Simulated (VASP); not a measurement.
# Pa (Fm-3m) in VASP: single point with PBE

Aim: the single point of Pa with PBE.

Program: VASP 6.6.1. These are calculated values, not measurements. Logs are shortened: lines on timing, memory, paths and dates and some standing lists are left out, and cuts for length are marked.

## Step 1: The cell of the first run

Symmetry: Fm-3m, No. 225, cubic system. The conventional cell has a = 4.654 Å, b = 4.654 Å, c = 4.654 Å, α = 90.00°, β = 90.00°, γ = 90.00°. Within 4.3 Å of Pa (site symmetry m-3m) lie 12 Pa at 3.29 Å.

## Step 2: Single point, PBE

File INCAR:

```
ALGO = Normal ; EDIFF = 1E-6
ENCUT = 500 ; GGA = PE
GGA_COMPAT = F ; ISIF = 2
ISMEAR = -1 ; LASPH = T
LCHARG = F ; LMAXMIX = 6
LREAL = F ; LWAVE = F
NBANDS = 12 ; NELM = 200
PREC = Accurate ; SIGMA = 0.13605693000000002
```

File KPOINTS:

```
k-points
0
Gamma
  12 12 12
```

File POSCAR:

```
Pa
1.0
    0.0000000000      2.3271822114      2.3271822114
    2.3271822114      0.0000000000      2.3271822114
    2.3271822114      2.3271822114      0.0000000000
Pa
1
Direct
    0.0000000000      0.0000000000      0.0000000000
```

Potentials or basis: VASP PAW PBE potentials, release 64 (Pa).

On the command line:

```
> cat potpaw_PBE.64/Pa/POTCAR > POTCAR
> mpirun -np 1 vasp_std > vasp.out
```

OUTCAR:

```text
EDIFF = 1E-6
   ENCUT = 500
   GGA = PE
   ISIF = 2
   ISMEAR = -1
   LASPH = T
   LREAL = F
   NELM = 200
   PREC = Accurate

 ion  position               nearest neighbor table
   1  0.000  0.000  0.000-

  LATTYP: Found a face centered cubic cell.
 ALAT       =     4.6543644228

  Lattice vectors:

 A1 = (   0.0000000000,   2.3271822114,   2.3271822114)
 A2 = (   2.3271822114,   0.0000000000,   2.3271822114)
 A3 = (   2.3271822114,   2.3271822114,   0.0000000000)

Analysis of symmetry for initial positions (statically):
=====================================================================
 Subroutine PRICEL returns:
 Original cell was already a primitive cell.

 Routine SETGRP: Setting up the symmetry group for a
 face centered cubic supercell.

 Subroutine GETGRP returns: Found 48 space group operations
 (whereof 48 operations were pure point group operations)
 out of a pool of 48 trial point group operations.

The static configuration has the point symmetry O_h .

Analysis of symmetry for dynamics (positions and initial velocities):
=====================================================================
 Subroutine PRICEL returns:
 Original cell was already a primitive cell.

 Routine SETGRP: Setting up the symmetry group for a
 face centered cubic supercell.

 Subroutine GETGRP returns: Found 48 space group operations
 (whereof 48 operations were pure point group operations)
 out of a pool of 48 trial point group operations.

The dynamic configuration has the point symmetry O_h .

 Subroutine INISYM returns: Found 48 space group operations
 (whereof 48 operations are pure point group operations),
 and found     1 'primitive' translations

----------------------------------------------------------------------------------------

                                     Primitive cell

  volume of cell :      25.2070

  direct lattice vectors                    reciprocal lattice vectors
     0.000000000  2.327182211  2.327182211    -0.214852106  0.214852106  0.214852106
     2.327182211  0.000000000  2.327182211     0.214852106 -0.214852106  0.214852106
     2.327182211  2.327182211  0.000000000     0.214852106  0.214852106 -0.214852106

  length of vectors
     3.291132645  3.291132645  3.291132645     0.372134764  0.372134764  0.372134764

  position of ions in fractional coordinates (direct lattice)
     0.000000000  0.000000000  0.000000000

  ion indices of the primitive-cell ions
   primitive index   ion index
                 1           1

----------------------------------------------------------------------------------------

 KPOINTS: k-points

Automatic generation of k-mesh.
 Grid dimensions read from file:
 generate k-points for:   12   12   12

 Generating k-lattice:

  Cartesian coordinates                     Fractional coordinates (reciprocal lattice)
    -0.017904342  0.017904342  0.017904342     0.083333333  0.000000000  0.000000000
     0.017904342 -0.017904342  0.017904342     0.000000000  0.083333333  0.000000000
     0.017904342  0.017904342 -0.017904342     0.000000000  0.000000000  0.083333333

  Length of vectors
     0.031011230  0.031011230  0.031011230

  Shift w.r.t. Gamma in fractional coordinates (k-lattice)
     0.000000000  0.000000000  0.000000000

 Subroutine IBZKPT returns following result:
 ===========================================

 Found     72 irreducible k-points:

 Following reciprocal coordinates:
            Coordinates               Weight
  0.000000  0.000000  0.000000      1.000000
  0.083333  0.000000  0.000000      8.000000
  0.166667  0.000000  0.000000      8.000000
  0.250000  0.000000  0.000000      8.000000
  0.333333  0.000000  0.000000      8.000000
  0.416667  0.000000  0.000000      8.000000
[... 16 lines left out ...]
  0.500000  0.166667  0.000000     24.000000
 -0.416667  0.166667  0.000000     24.000000
 [... further k-points ...]
   k-points           NKPTS =     72   k-points in BZ     NKDIM =     72   number of bands    NBANDS=     12
   number of dos      NEDOS =    301   number of ions     NIONS =      1
   total plane-waves  NPLWV =  13824
   dimension x,y,z NGX =    24 NGY =   24 NGZ =   24
   dimension x,y,z NGXF=    48 NGYF=   48 NGZF=   48
   ions per type =               1
   NGX,Y,Z   is equivalent  to a cutoff of  12.12, 12.12, 12.12 a.u.
   NGXF,Y,Z  is equivalent  to a cutoff of  24.25, 24.25, 24.25 a.u.
 SYSTEM =  unknown system
   PREC   = accura    normal or accurate (medium, high low for compatibility)
   ISTART =      0    job   : 0-new  1-cont  2-samecut
   ICHARG =      2    charge: 1-file 2-atom 10-const
   ISPIN  =      1    spin polarized calculation?
   LNONCOLLINEAR =      F non collinear calculations
   LSORBIT =      F    spin-orbit coupling
   LASPH  =      T    aspherical Exc in radial PAW
   ENCUT  =  500.0 eV  36.75 Ry    6.06 a.u.   6.00  6.00  6.00*2*pi/ulx,y,z
   NELM   =    200;   NELMIN=  2; NELMDL= -5     # of ELM steps
   EDIFF  = 0.1E-05   stopping-criterion for ELM
   LREAL  =      F    real-space projection
   EDIFFG = 0.1E-04   stopping-criterion for IOM
   NSW    =      0    number of steps for IOM
   IBRION =     -1    ionic relax: 0-MD 1-quasi-New 2-CG
   NFREE  =      0    steps in history (QN), initial steepest desc. (CG)
   ISIF   =      2    stress and relaxation
   ISYM   =      2    0-nonsym 1-usesym 2-fastsym
   POTIM  = 0.5000    time-step for ionic-motion
   TEBEG  =    0.0;   TEEND  =   0.0 temperature during run
   PSTRESS=    0.0 pullay stress
   NELECT =      13.0000    total number of electrons
   NUPDOWN=      -1.0000    fix difference up-down
   EMIN   =  10.00;   EMAX   =-10.00  energy-range for DOS
   EFERMI =   0.00;   METHOD = LEGACY
   ISMEAR =    -1;   SIGMA  =   0.14  broadening in eV -4-tet -1-fermi 0-gaus
   EFERMI_NEDOS =   21; number of points for ismear=-14 and -15
   IALGO  =     38    algorithm
   IMIX   =      4    mixing-type and parameters
     AMIX     =   0.40;   BMIX     =  1.00
     AMIX_MAG =   1.60;   BMIX_MAG =  1.00
  volume/ion in A,a.u.               =      25.21       170.11
  Fermi-wavevector in a.u.,A,eV,Ry     =   1.312851  2.480929 23.450712  1.723579
  Thomas-Fermi vector in A             =   2.443215
   LORBIT       =      0    0 simple, 1 ext, 2 COOP (PROOUT), +10 PAW based schemes
   GGA     = PE    functional components
   LHFCALC =     F    Hartree Fock is set to
   AEXX    =    0.0000 exact exchange contribution
   IVDW    =     0    specifies the selected vdW correction
   LEPSILON=     F    determine dielectric tensor
   LRPA    =     F    only Hartree local field effects (RPA)
 non-spin polarized calculation
  energy-cutoff  :      500.00
  volume of cell :       25.21
 maximum number of plane-waves:       650
   NGX = 13   NGY = 13   NGZ = 13

 number of electron      13.0000000 magnetization

 Free energy of the ion-electron system (eV)
  ---------------------------------------------------
  ext. energy  EPLUGINS =         0.00000000
  ---------------------------------------------------
  free energy    TOTEN  =        -9.46495986 eV

  energy without entropy =       -9.35203034  energy(sigma->0) =       -9.40849510

 E-fermi :  12.9466     XC(G=0): -12.1067

 val. band max:       12.9315951201   @ k =   0.2500   0.0000   0.0000
 cond. band min:      12.9649954762   @ k =   0.1667   0.0833   0.0000
 fundamental gap:      0.0334003561
 Fermi energy:        12.9465874852

 k-point     1 :       0.0000    0.0000    0.0000
  band No.  band energies     occupation
      1     -29.2325      2.00000
      2      -3.7767      2.00000
      3      -3.7767      2.00000
      4      -3.7767      2.00000
      5       7.9338      2.00000
      6      12.0314      1.99761
      7      13.4168      0.06120
      8      13.4168      0.06120
      9      13.4168      0.06120
     10      14.1999      0.00020
     11      14.1999      0.00020
     12      14.1999      0.00020

 k-point     2 :       0.0833    0.0000    0.0000
  band No.  band energies     occupation
      1     -29.2042      2.00000
      2      -4.1141      2.00000
      3      -3.8119      2.00000
      4      -3.8119      2.00000
      5       8.3618      2.00000
      6      11.8617      1.99931
      7      13.3349      0.10891
      8      13.4280      0.05649
      9      13.4280      0.05649
     10      14.0865      0.00046
     11      14.0865      0.00046
     12      14.4752      0.00003

 k-point     3 :       0.1667    0.0000    0.0000
  band No.  band energies     occupation
      1     -29.1260      2.00000
      2      -4.9396      2.00000
      3      -3.9067      2.00000
      4      -3.9067      2.00000
      5       9.2705      2.00000
      6      11.7572      1.99968
      7      13.1284      0.41613
      8      13.4631      0.04394
      9      13.4631      0.04394
     10      13.8995      0.00182
     11      13.8995      0.00182
     12      15.0553      0.00000
[... 286 lines left out ...]
 k-point    23 :       0.5000    0.1667    0.0000
  band No.  band energies     occupation
      1     -28.7532      2.00000
      2      -7.1995      2.00000
      3      -4.9503      2.00000
      4      -4.5182      2.00000
      5      10.3734      2.00000
      6      11.6880      1.99981
      7      13.1575      0.35017
      8      13.6319      0.01290
      9      13.9012      0.00179
     10      14.1370      0.00032
     11      14.6188      0.00001
     12      14.9021      0.00000

 k-point    24 :      -0.4167    0.1667    0.0000
  band No.  band energies     occupation
      1     -28.7453      2.00000
      2      -7.2312      2.00000
      3      -5.0850      2.00000
      4      -4.4285      2.00000
      5      10.5136      2.00000
      6      11.5899      1.99991
      7      13.4376      0.05275
      8      13.5472      0.02392
      9      13.8143      0.00339
     10      14.2172      0.00018
     11      14.7629      0.00000
     12      15.0043      0.00000

 [... further k-points ...]

------------------------ aborting loop because EDIFF is reached ----------------------------------------

  FORCE on cell =-STRESS in cart. coord.  units (eV):
  Direction    XX          YY          ZZ          XY          YZ          ZX
  --------------------------------------------------------------------------------------
  -------------------------------------------------------------------------------------
  Total        0.1488841      0.1488841      0.1488841     -0.0000000     -0.0000000      0.0000000
  in kB        9.4631909      9.4631909      9.4631909     -0.0000000     -0.0000000      0.0000000
  external PRESSURE =       9.4631909 kB  Pullay stress =       0.0000000 kB

 VOLUME and BASIS-vectors are now :
 -----------------------------------------------------------------------------
  energy-cutoff  :      500.00
  volume of cell :       25.21
      direct lattice vectors                 reciprocal lattice vectors
     0.000000000  2.327182211  2.327182211    -0.214852106  0.214852106  0.214852106
     2.327182211  0.000000000  2.327182211     0.214852106 -0.214852106  0.214852106
     2.327182211  2.327182211  0.000000000     0.214852106  0.214852106 -0.214852106

 POSITION                                       TOTAL-FORCE (eV/Angst)
 -----------------------------------------------------------------------------------
      0.00000      0.00000      0.00000         0.000000      0.000000      0.000000
 -----------------------------------------------------------------------------------
    total drift:                                0.000000     -0.000000     -0.000000

  FREE ENERGIE OF THE ION-ELECTRON SYSTEM (eV)
  ---------------------------------------------------
  free  energy   TOTEN  =        -9.4649598591 eV

  energy  without entropy=       -9.3520303444  energy(sigma->0) =       -9.40849510
```

Run time: 27 s. Hardware: 1 thread of Intel Xeon 8259CL, shared host; peak memory 0.16 GiB.

What came out:

- Free energy: -9.4650 eV
- Pressure: 0.9 GPa

Caveat: spin-orbit coupling is left out, which moves the levels of the heavy elements.
